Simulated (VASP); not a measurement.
A convergence study with VASP on AlB2 (AlB2 type): one setting is varied, all else stays as given below, so the limit is that of these other settings. Each run relaxes cell and ions from the cell shown. The basis is that of the starting cell, so low cut-offs carry a Pulay error.

```yaml
crystal:
  lattice:
    - [1.50500, -2.60674, 0.00000]
    - [1.50500, 2.60674, 0.00000]
    - [0.00000, 0.00000, 3.26000]
  atoms:
    - { symbol: Al, position: [0.00000, 0.00000, 0.00000] }
    - { symbol: B, position: [0.33333, 0.66667, 0.50000] }
    - { symbol: B, position: [0.66667, 0.33333, 0.50000] }
```

All values below come from PBE GGA, VASP's PBE PAW potentials (set 64) (plane waves; VASP 6.6.1). The tightest run used: 800 eV cut-off, 10×10×8 Γ-centred mesh, first-order Methfessel-Paxton smearing of 0.10 eV, potentials Al B.

**Question.** The settings run are ENCUT = 250; ENCUT = 300; ENCUT = 350; ENCUT = 400; ENCUT = 450; ENCUT = 500; ENCUT = 550; ENCUT = 600; ENCUT = 650; ENCUT = 700; ENCUT = 750; ENCUT = 800. From which on does the relaxed volume stay within 0.05 Å³/atom of the tightest run?

**Answer.** From ENCUT = 350 on: it is off by 0.024 there and by no more than 0.05 in any finer run, while ENCUT = 300 is off by 0.081.
| setting | relaxed volume (Å³/atom) | E (eV/atom) | plane waves | difference judged (Å³/atom) |
|---|---|---|---|---|
| ENCUT = 250 | 8.383 | -5.7245 | 240 | 0.206 |
| ENCUT = 300 | 8.508 | -5.7501 | 316 | 0.081 |
| ENCUT = 350 | 8.565 | -5.7576 | 389 | 0.024 |
| ENCUT = 400 | 8.586 | -5.7596 | 477 | 0.003 |
| ENCUT = 450 | 8.590 | -5.7599 | 564 | 0.001 |
| ENCUT = 500 | 8.588 | -5.7601 | 672 | 0.001 |
| ENCUT = 550 | 8.587 | -5.7604 | 768 | 0.002 |
| ENCUT = 600 | 8.587 | -5.7609 | 872 | 0.002 |
| ENCUT = 650 | 8.588 | -5.7613 | 974 | 0.001 |
| ENCUT = 700 | 8.588 | -5.7615 | 1100 | 0.001 |
| ENCUT = 750 | 8.589 | -5.7615 | 1213 | 0.000 |
| ENCUT = 800 | 8.589 | -5.7616 | 1334 | 0.000 |

Left out are rungs that failed or repeat a setting and relaxations that didn't move; long series are thinned to 24 rows.

The compound is AlB2 in the AlB2 type structure. The electron count is odd and the run is not spin-polarised, which forces a metal.
